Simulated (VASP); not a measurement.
Here is a VASP 6.6.1 calculation.

INCAR

```
SYSTEM = PbBrF
PREC = Accurate
ENCUT = 520
EDIFF = 1E-6
ISMEAR = 1
SIGMA = 0.15
LREAL = .False.
LASPH = .True.
NELM = 100
ALGO = Normal
ISIF = 2
LWAVE = .False.
LCHARG = .False.
GGA = PE
NBANDS = 37
```

KPOINTS

```
Automatic mesh
0
Gamma
  4 2 1
  0 0 0
```

Contents of POSCAR:

```
PbBrF
1.0
   -4.0593000000      0.0000000000      0.0000000000
    0.0143490000      8.4360930000      0.0000000000
    0.0000000000      0.0000000000    -13.4764110000
Pb F Br
2 2 2
Direct
    0.0026136308      0.9344561517      0.8347032455
    0.5009635117      0.3847782380      0.8082348483
    0.9384505640      0.1878440648      0.7383777476
    0.4646538843      0.1084056328      0.8726029504
    0.0119448472      0.3721317439      0.9756953836
    0.4410408966      0.7124058495      0.9282684388
```

Potentials or basis: VASP PAW PBE potentials, release 64 (Pb_d, F, Br).

Run with:

```bash
$ cat potpaw_PBE.64/Pb_d/POTCAR potpaw_PBE.64/F/POTCAR potpaw_PBE.64/Br/POTCAR > POTCAR
$ mpirun -np 1 vasp_std > vasp.out
```

Task: Predict the band gap on the k mesh.

Result: 2.00 eV, indirect (least direct gap 2.13 eV).

Task: Estimate the largest force.

Result: 1.934 eV/Å.

Forces on the atoms (eV/Å):
```
Pb   0.271  1.429  0.010
Pb  -0.149 -1.552 -1.145
F   -0.094  0.362 -0.158
F    0.094 -0.529  0.212
Br   0.300 -0.122  0.850
Br  -0.423  0.411  0.230
```

Caveat: spin-orbit coupling is left out, which as a rule narrows the gap of such compounds by several tenths of an eV.

Cost: the PBE single point behind this (6 atoms in its input) needed 3.9 min (wall time) on one MPI rank of Intel Xeon Platinum 8175M (Skylake/Cascade Lake). The host was shared with other jobs, which can slow a run.
